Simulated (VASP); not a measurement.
Enthalpies of CdTe started in several structure types, each of which keeps its space group, in meV/atom over the zinc blende form. The numbers are results of PBEsol GGA, VASP's PBE PAW potentials (set 64) (plane waves; VASP), not measurements. The columns name the starting structures: at 45 GPa the wurtzite start has collapsed into a denser structure and is no longer wurtzite, hence the sudden drop of its enthalpy.

| P (GPa) | zinc blende | rock salt | CsCl type | wurtzite |
|---|---|---|---|---|
| 0 | 0 | 119 | 468 | 5 |
| 5 | 0 | -84 | 215 | 5 |
| 10 | 0 | -259 | -5 | 6 |
| 20 | 0 | -562 | -399 | 3 |
| 30 | 0 | -829 | -747 | -17 |
| 45 | 0 | -1184 | -1216 | -1039 |

Which of these forms is stable at each pressure?

The zinc blende form is lowest at zero pressure; rock salt takes over from zinc blende near 3 GPa; CsCl type takes over from rock salt near 41 GPa (by linear interpolation, static lattice, among these forms alone).

Structures that changed their space group on the way, and pressures that one of them lacks, are left out.
